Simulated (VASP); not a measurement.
The system is NiO.

```
CELL_PARAMETERS angstrom
1.43814 0.83031 2.33081
-1.43814 0.83031 2.33081
0.00000 -1.66062 2.33081
ATOMIC_POSITIONS crystal
Ni 0.00000 0.00000 0.00000
O 0.50000 0.50000 0.50000
```

The cell was built by a generator and needn't be a form met in nature.

* Program: VASP 6.6.1
* Task: relaxation of cell and atoms
* Functional: PBE
* Potentials or basis: VASP PAW PBE potentials, release 64 (Ni, O)
* Cutoff: 520 eV
* k mesh: 15 × 15 × 15
* Occupations: gaussian, width 0.02 eV
* Spin: no spin polarisation

At the start: pressure 18.7 GPa; volume 8.35 Å³/atom.

Task: How do energy, volume and symmetry change on relaxing?

Result: Over 9 steps the energy falls by 35.5 meV/atom and the volume is 9.00 Å³/atom (+7.8 %); space group Fm-3m (No. 225, to 0.05 Å).

The path:
```csv
step,energy change (eV),largest force (eV/Å),pressure (GPa),volume (Å³)
1,0.0000,0.0000,18.67,16.70
2,-0.0261,0.0000,-11.66,19.16
3,-0.0708,0.0000,-0.15,18.01
4,-0.0708,0.0000,0.23,17.98
5,-0.0708,0.0000,0.23,17.98
6,-0.0709,0.0000,0.16,17.98
7,-0.0709,0.0000,0.17,17.98
8,-0.0709,0.0000,-0.32,18.02
9,-0.0709,0.0000,0.02,18.00
```

Final structure:
```
Ni O
1.0
     1.47101    0.84929    2.40111
    -1.47101    0.84929    2.40111
     0.00000   -1.69857    2.40111
Ni O
1 1
Cartesian
  0.0000 0.0000 0.0000
  0.0000 0.0000 3.6017
```

Caveat: the run has no spin polarisation.

The PBE cell relaxation behind this (2 atoms in its input) took 4.7 min (wall time) on one MPI rank of Intel Xeon Platinum 8259CL (Skylake/Cascade Lake). Command: `mpirun -np 1 vasp_std > vasp.out`. The host was shared with other jobs, which can slow a run.
